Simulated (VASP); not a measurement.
Na$_{2}$S (antifluorite) relaxed at rising pressure, in one space group throughout; other phases were not tried. The pressures are those reached. Computed with LDA (Ceperley-Alder, Perdew-Zunger), VASP's LDA PAW potentials (set 64) (plane waves; VASP).

| P (GPa) | V (Å³/atom) | k-mesh |
|---|---|---|
| 0.09 | 21.622 | 6×6×6 |
| 4.89 | 19.367 | 6×6×6 |
| 9.95 | 17.877 | 7×7×7 |
| 19.92 | 16.009 | 7×7×7 |
| 29.83 | 14.797 | 7×7×7 |

A change of mesh leaves a small step in the series.

Task: Fit an equation of state and predict the volume at 44.92 GPa.

Result: Least squares on the third-order Birch-Murnaghan form, P = (3B0/2)(y⁷ − y⁵)[1 + (3/4)(B′ − 4)(y² − 1)] with y = (V0/V)^(1/3), gives V0 = 21.679 Å³/atom, B0 = 34 GPa and B′ = 4.3, and so 13.527 Å³/atom. The run gave 13.523 Å³/atom, -0.0 % from the fit.

Pressures at which the relaxation failed are left out.

The compound is Na2S in the antifluorite structure.
